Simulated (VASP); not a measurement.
Method: PBE GGA, VASP's PBE PAW potentials (set 64) (plane waves; VASP).

The input files of a VASP run:

POSCAR:
```
CoGa
1
    2.8800000000     0.0000000000     0.0000000000
    0.0000000000     2.8800000000     0.0000000000
    0.0000000000     0.0000000000     2.8800000000
Ga Co
1 1
Direct
  0.4990940000   0.5090060000   0.4866190000
  0.0009060000  -0.0090060000   0.0133810000
```

**KPOINTS**
```
Automatic mesh
0
Gamma
 9 9 9
0.5 0.5 0.5
```

INCAR:
```
SYSTEM = CoGa
PREC = Accurate
ENCUT = 300
EDIFF = 1E-6
NELM = 100
ALGO = Normal
LREAL = .FALSE.
LASPH = .TRUE.
ISMEAR = 0
SIGMA = 0.1
GGA = PE
LMAXMIX = 4
LWAVE = .FALSE.
LCHARG = .FALSE.
ISIF = 2
```

POTCAR, in this order: Ga_d Co (PBE.64 set). Program: vasp_std.

At this cut-off the stress carries a Pulay error, which pulls relaxed volumes low.

**Question.** What does the run give for the energy per atom (σ→0), pressure, largest force, band gap (on the k-mesh)?

**Answer.** 
```
Item                                                        Result
------------------------  ----------------------------------------
energy per atom (σ→0)                               -5230 meV/atom
band gap (on the k-mesh)  none (metal, semimetal or under 0.01 eV)
pressure                                                  1.05 GPa
largest force                                           0.586 eV/Å
```

OSZICAR:
```
...
DAV:   7    -0.104875991909E+02    0.19934E+01   -0.91688E+00 11223   0.441E+01    0.177E+00
DAV:   8    -0.104699346857E+02    0.17665E-01   -0.23702E-01 13169   0.509E+00    0.642E-01
DAV:   9    -0.104639047792E+02    0.60299E-02   -0.20079E-02 14859   0.218E+00    0.131E-01
DAV:  10    -0.104636659077E+02    0.23887E-03   -0.64615E-04 14120   0.338E-01    0.655E-02
DAV:  11    -0.104636532439E+02    0.12664E-04   -0.84616E-05 15237   0.149E-01    0.151E-02
DAV:  12    -0.104636521636E+02    0.10803E-05   -0.72971E-06 13022   0.431E-02    0.436E-03
DAV:  13    -0.104636520610E+02    0.10264E-06   -0.44821E-07  7057   0.716E-03
   1 F= -.10463652E+02 E0= -.10460500E+02  d E =-.630390E-02
```

The structure is a typed CoGa crystal. The cell was not relaxed at this level, atoms are displaced from their ideal sites. The run is not spin-polarised, so no magnetic state was tried.
